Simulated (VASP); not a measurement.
A run of VASP 6.6.1 is set up as follows.

The input INCAR:

```
SYSTEM = ZnCd2SeS2
ALGO = Fast ; EDIFF = 1E-4
EDIFFG = -0.08 ; ENCUT = 520
GGA = PE ; IBRION = 2
ISIF = 3 ; ISMEAR = 0
LASPH = .TRUE. ; LCHARG = .FALSE.
LREAL = .FALSE. ; LWAVE = .FALSE.
NELM = 60 ; NSW = 24
PREC = Normal ; SIGMA = 0.15
```

File KPOINTS:

```
k-points
0
G
  5 5 5
  0 0 0
```

File POSCAR:

```
ZnCd2SeS2
1.0
   -2.1535798000      2.1535798000      6.4301254500
    2.1535798000     -2.1535798000      6.4301254500
    2.1535798000      2.1535798000     -6.4301254500
Zn Cd Se S
1 2 1 2
Direct
    0.0000000000      0.0000000000      0.0000000000
    0.2500000000      0.7500000000      0.5000000000
    0.7500000000      0.2500000000      0.5000000000
    0.5000000000      0.5000000000      0.0000000000
    0.6441270100      0.6441270100      0.0000000000
    0.3558729900      0.3558729900      0.0000000000
```

Potentials or basis: VASP PAW PBE potentials, release 64 (Zn, Cd, Se, S).

Command:

```console
$ cat potpaw_PBE.64/Zn/POTCAR potpaw_PBE.64/Cd/POTCAR potpaw_PBE.64/Se/POTCAR potpaw_PBE.64/S/POTCAR > POTCAR
$ mpirun -np 1 vasp_std > vasp.out
```

**Question.** Estimate the relaxed volume.

**Answer.** 28.30 Å³/atom.

**Question.** Predict the band gap on the k mesh.

**Answer.** None (metal or under the smearing width).

**Question.** Predict the space group after relaxing (to 0.05 Å).

**Answer.** I4/mmm (No. 139).

Step by step:
```csv
step,energy change (eV),largest force (eV/Å),pressure (GPa),volume (Å³)
1,0.0000,12.4487,35.86,119.29
2,-6.6698,0.6210,-1.46,206.02
3,-6.6832,0.6424,-1.36,204.47
4,-6.6976,0.6349,-1.23,202.57
5,-6.7210,0.6341,-1.01,198.54
6,-6.5186,1.2715,4.04,156.78
7,-6.6673,0.8523,-0.11,194.29
8,-6.6599,0.8393,-0.23,196.69
9,-6.8339,0.8768,-0.30,195.58
10,-7.2231,0.6160,-1.27,191.27
11,-5.8644,1.0906,-8.22,178.67
12,-7.2679,0.3562,-2.07,190.49
13,-7.3738,0.6641,0.16,178.44
14,-7.3779,0.7629,0.72,175.55
15,-7.4425,0.3770,0.34,172.10
16,-7.4650,0.0490,0.03,168.89
17,-7.4826,0.0882,0.10,168.97
18,-7.4869,0.1122,0.24,169.01
19,-7.4870,0.1231,0.12,169.01
20,-7.4875,0.0063,-0.25,169.80
```

Caveat: the k mesh is coarse (spacing up to 0.41 Å⁻¹), so the values aren't converged; the volume moved by over 15 % at a fixed basis, so the end points are rough; the relaxation stopped at a loose force limit of 0.08 eV/Å, so its end isn't a converged minimum.

Timing: the PBE cell relaxation behind this (6 atoms in its input) took 8.1 min (wall time) on one MPI rank of Intel Xeon Platinum 8488C (Sapphire Rapids). The host was shared with other jobs, which can slow a run.
